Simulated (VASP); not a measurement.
Level of theory: PBE GGA, VASP's PBE PAW potentials (set 64) (plane waves; VASP 6.6.1).

Input for VASP

INCAR:
```
LREAL = .FALSE.   ! projection in real space or not
ISIF = 2
LASPH = .TRUE.   ! aspherical one-centre terms
LCHARG = .FALSE.
SYSTEM = CoO
PREC = Accurate
ISMEAR = 0
LMAXMIX = 4   ! l cut-off of mixed one-centre charges
SIGMA = 0.05
MAGMOM = 3.0 -3.0 2*0.0
NELM = 100   ! most electronic steps
LORBIT = 10
ENCUT = 325
GGA = PE   ! PBE
ALGO = Normal
LWAVE = .FALSE.
ISPIN = 2
EDIFF = 1E-6   ! SCF stop (eV)
```

File POSCAR:
```
CoO
1
    4.2600000000     2.1300000000     2.1300000000
    2.1300000000     4.2600000000     2.1300000000
    2.1300000000     2.1300000000     4.2600000000
Co O
2 2
Direct
  0.0000000000   0.0000000000   0.0000000000
  0.5000000000   0.5000000000   0.5000000000
  0.2500000000   0.2500000000   0.2500000000
  0.7500000000   0.7500000000   0.7500000000
```

KPOINTS:
```
Automatic
0
gamma
8 8 8
0 0 0
```

POTCAR, in this order: Co O (PBE.64 set). Program: vasp_std.

Output

**OUTCAR**
```
 ion  position               nearest neighbor table
   1  0.000  0.000  0.000-   4 2.13   4 2.13   4 2.13   3 2.13   3 2.13   3 2.13   2 3.01   2 3.01
                             2 3.01   2 3.01   2 3.01   2 3.01
   2  0.500  0.500  0.500-   3 2.13   3 2.13   3 2.13   4 2.13   4 2.13   4 2.13   1 3.01   1 3.01
                             1 3.01   1 3.01   1 3.01   1 3.01
   3  0.250  0.250  0.250-   1 2.13   1 2.13   1 2.13   2 2.13   2 2.13   2 2.13
   4  0.750  0.750  0.750-   2 2.13   2 2.13   2 2.13   1 2.13   1 2.13   1 2.13
  LATTYP: Found a trigonal (rhomboedric) cell.
 ALAT       =     5.2174131521
 COS(alpha) =     0.8333333333
 Subroutine PRICEL returns following result:
  LATTYP: Found a face centered cubic cell.
 ALAT       =     4.2600000000
 Subroutine GETGRP returns: Found 12 space group operations
The static configuration has the point symmetry D_3d.
The dynamic configuration has the point symmetry D_3d.
The overall configuration has the point symmetry D_3d.
 Subroutine INISYM returns: Found 12 space group operations
 Subroutine IBZKPT returns following result:
 Found     65 irreducible k-points:

 Following reciprocal coordinates:
            Coordinates               Weight
  0.000000  0.000000  0.000000      1.000000
  0.125000  0.000000  0.000000      6.000000
  0.250000  0.000000  0.000000      6.000000
  0.375000 -0.000000 -0.000000      6.000000
  0.500000  0.000000  0.000000      3.000000
  0.125000  0.125000  0.000000      6.000000
  0.250000  0.125000  0.000000     12.000000
  0.375000  0.125000  0.000000     12.000000
  0.500000  0.125000  0.000000     12.000000
 -0.375000  0.125000  0.000000     12.000000
 -0.250000  0.125000  0.000000     12.000000
 -0.125000  0.125000  0.000000      6.000000
  0.250000  0.250000  0.000000      6.000000
  0.375000  0.250000  0.000000     12.000000
  0.500000  0.250000  0.000000     12.000000
 -0.375000  0.250000 -0.000000     12.000000
 -0.250000  0.250000  0.000000      6.000000
  0.375000  0.375000  0.000000      6.000000
  0.500000  0.375000  0.000000     12.000000
 -0.375000  0.375000  0.000000      6.000000
  0.500000  0.500000  0.000000      3.000000
  0.125000  0.125000  0.125000      2.000000
  0.250000  0.125000  0.125000      6.000000
  0.375000  0.125000  0.125000      6.000000
  0.500000  0.125000  0.125000      6.000000
 -0.375000  0.125000  0.125000      6.000000
 -0.250000  0.125000  0.125000      6.000000
 -0.125000  0.125000  0.125000      6.000000
  0.250000  0.250000  0.125000      6.000000
  0.375000  0.250000  0.125000     12.000000
  0.500000  0.250000  0.125000     12.000000
 -0.375000  0.250000  0.125000     12.000000
 -0.250000  0.250000  0.125000     12.000000
 -0.125000  0.250000  0.125000     12.000000
  0.375000  0.375000  0.125000      6.000000
  0.500000  0.375000  0.125000     12.000000
 -0.375000  0.375000  0.125000     12.000000
 -0.250000  0.375000  0.125000     12.000000
 -0.125000  0.375000  0.125000     12.000000
  0.500000  0.500000  0.125000      6.000000
   k-points           NKPTS =     65   k-points in BZ     NKDIM =     65   number of bands    NBANDS=     19
   number of dos      NEDOS =    301   number of ions     NIONS =      4
   total plane-waves  NPLWV =  32768
   dimension x,y,z NGX =    32 NGY =   32 NGZ =   32
   dimension x,y,z NGXF=    64 NGYF=   64 NGZF=   64
   ions per type =               2   2
   PREC   = accura    normal or accurate (medium, high low for compatibility)
   ISTART =      0    job   : 0-new  1-cont  2-samecut
   ICHARG =      2    charge: 1-file 2-atom 10-const
   ISPIN  =      2    spin polarized calculation?
   LNONCOLLINEAR =      F non collinear calculations
   LSORBIT =      F    spin-orbit coupling
...
```

### OSZICAR
```
       N       E                     dE             d eps       ncg     rms          rms(c)
DAV:   1     0.203282839976E+03    0.20328E+03   -0.10912E+04  4996   0.134E+03
DAV:   2    -0.503065395607E+01   -0.20831E+03   -0.19624E+03  5092   0.346E+02
DAV:   3    -0.302360881214E+02   -0.25205E+02   -0.24093E+02  5772   0.133E+02
DAV:   4    -0.312837804325E+02   -0.10477E+01   -0.10302E+01  6072   0.280E+01
DAV:   5    -0.313217271247E+02   -0.37947E-01   -0.37718E-01  6474   0.465E+00    0.198E+01
DAV:   6    -0.285817016440E+02    0.27400E+01   -0.54631E+01  7190   0.107E+02    0.247E+01
DAV:   7    -0.265113590361E+02    0.20703E+01   -0.22963E+01  7094   0.908E+01    0.103E+01
DAV:   8    -0.266379736757E+02   -0.12661E+00   -0.20452E+00  5954   0.148E+01    0.590E+00
DAV:   9    -0.265915503811E+02    0.46423E-01   -0.79740E-01  8048   0.160E+01    0.276E+00
DAV:  10    -0.266025461857E+02   -0.10996E-01   -0.15330E-01  6367   0.588E+00    0.209E+00
DAV:  11    -0.265988409363E+02    0.37052E-02   -0.81742E-03  5532   0.798E-01    0.204E+00
DAV:  12    -0.265939128491E+02    0.49281E-02   -0.16394E-03  7485   0.655E-01    0.210E+00
DAV:  13    -0.266009172213E+02   -0.70044E-02   -0.46930E-02  6742   0.517E+00    0.146E+00
DAV:  14    -0.265839305587E+02    0.16987E-01   -0.29177E-02  7553   0.361E+00    0.731E-01
DAV:  15    -0.265800960669E+02    0.38345E-02   -0.29239E-02  7464   0.227E+00    0.193E-01
DAV:  16    -0.265802977720E+02   -0.20171E-03   -0.14217E-03  5180   0.417E-01    0.121E-01
DAV:  17    -0.265803251986E+02   -0.27427E-04   -0.13656E-03  6853   0.564E-01    0.692E-02
DAV:  18    -0.265803570171E+02   -0.31818E-04   -0.43912E-04  7388   0.241E-01    0.635E-02
DAV:  19    -0.265804011174E+02   -0.44100E-04   -0.31228E-05  5707   0.885E-02    0.281E-02
DAV:  20    -0.265803990777E+02    0.20397E-05   -0.10931E-05  7585   0.462E-02    0.127E-02
DAV:  21    -0.265803991404E+02   -0.62724E-07   -0.52024E-06  4440   0.313E-02
   1 F= -.26580399E+02 E0= -.26576141E+02  d E =-.851710E-02  mag=    -0.0000
```

### OUTCAR
```
------------------------ aborting loop because EDIFF is reached ----------------------------------------
  FORCE on cell =-STRESS in cart. coord.  units (eV):
  Direction    XX          YY          ZZ          XY          YZ          ZX
  --------------------------------------------------------------------------------------
  Total       -6.8571696     -6.8571696     -6.8571696      0.5988323      0.5988323      0.5988323
  in kB     -284.2213350   -284.2213350   -284.2213350     24.8208715     24.8208715     24.8208715
  external PRESSURE =    -284.2213350 kB  Pullay stress =       0.0000000 kB
  volume of cell :       38.65
      direct lattice vectors                 reciprocal lattice vectors
     4.260000000  2.130000000  2.130000000     0.352112676 -0.117370892 -0.117370892
     2.130000000  4.260000000  2.130000000    -0.117370892  0.352112676 -0.117370892
     2.130000000  2.130000000  4.260000000    -0.117370892 -0.117370892  0.352112676
 POSITION                                       TOTAL-FORCE (eV/Angst)
 -----------------------------------------------------------------------------------
      0.00000      0.00000      0.00000         0.000000     -0.000000      0.000000
      4.26000      4.26000      4.26000         0.000000     -0.000000      0.000000
      2.13000      2.13000      2.13000         0.000000      0.000000     -0.000000
      6.39000      6.39000      6.39000        -0.000000     -0.000000      0.000000
 -----------------------------------------------------------------------------------
    total drift:                                0.000000      0.000000      0.000000
  FREE ENERGIE OF THE ION-ELECTRON SYSTEM (eV)
  ---------------------------------------------------
  free  energy   TOTEN  =       -26.5803991404 eV

  energy  without entropy=      -26.5718820394  energy(sigma->0) =      -26.57614059

 total charge

# of ion       s       p       d       tot
------------------------------------------
    1        0.292   0.350   7.148   7.791
    2        0.292   0.350   7.148   7.791
    3        1.635   3.464   0.000   5.099
    4        1.635   3.464   0.000   5.099
--------------------------------------------------
tot          3.855   7.628  14.297  25.780

 magnetization (x)

# of ion       s       p       d       tot
------------------------------------------
    1       -0.002  -0.005   2.435   2.428
    2        0.002   0.005  -2.435  -2.428
    3        0.000   0.000   0.000   0.000
    4        0.000   0.000   0.000   0.000
--------------------------------------------------
tot          0.000   0.000  -0.000  -0.000
```
(Selected blocks of OUTCAR.)

At this cut-off the stress carries a Pulay error, which pulls relaxed volumes low.

The compound is CoO in the rock salt, AFM-II order structure. The cell was not relaxed at this level. The k-mesh is coarse (spacing up to 0.31 per Å, 2π included), so the numbers may not be converged in it. The run is one of a series of settings (ENCUT = 325 against the base run), some of them coarse on purpose.
